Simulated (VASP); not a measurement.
Sn (diamond) is relaxed at rising pressure, each step from the one before. Symmetry mostly holds the structure type, and other phases were not tried. The mesh and smearing change along the series, which can leave a small step in it.

Given:

```
CELL_PARAMETERS angstrom
      0.00000     3.32622     3.32622
      3.32622     0.00000     3.32622
      3.32622     3.32622     0.00000
ATOMIC_POSITIONS crystal
  Sn 0.00000 0.00000 0.00000
  Sn 0.25000 0.25000 0.25000
```

These are PBE GGA, VASP's PBE PAW potentials (set 64) (plane waves; VASP) values and carry that method's errors. Run with 500 eV cut-off, Γ-centred meshes as listed, first-order Methfessel-Paxton smearing of 0.10 eV (at 20 and 30 GPa Gaussian smearing of 0.05 eV), potentials Sn_d.

```
P (GPa)  V (Å³/atom)  H − H(0) (eV/atom)  space group    k-mesh
-------  -----------  ------------------  -----------  --------
0              36.80               0.000        Fd-3m  10×10×10
5                ___                 ___        Fd-3m  10×10×10
10             30.77               2.079        Fd-3m  10×10×10
20             27.76               3.900        Fd-3m     8×8×8
30               ___                 ___        Fd-3m     8×8×8
45             23.78               7.883        Fd-3m  11×11×11
```

Some entries are withheld; supply them.

- 5, V (Å³/atom): 33.05
- 5, H − H(0) (eV/atom): 1.085
- 30, V (Å³/atom): 25.82
- 30, H − H(0) (eV/atom): 5.570

Pressures at which the relaxation failed are left out.

The compound is Sn in the diamond structure, grey tin, stable below 13 °C at ambient pressure. Under pressure real tin takes denser phases, so the strongly squeezed cells here are hypothetical.
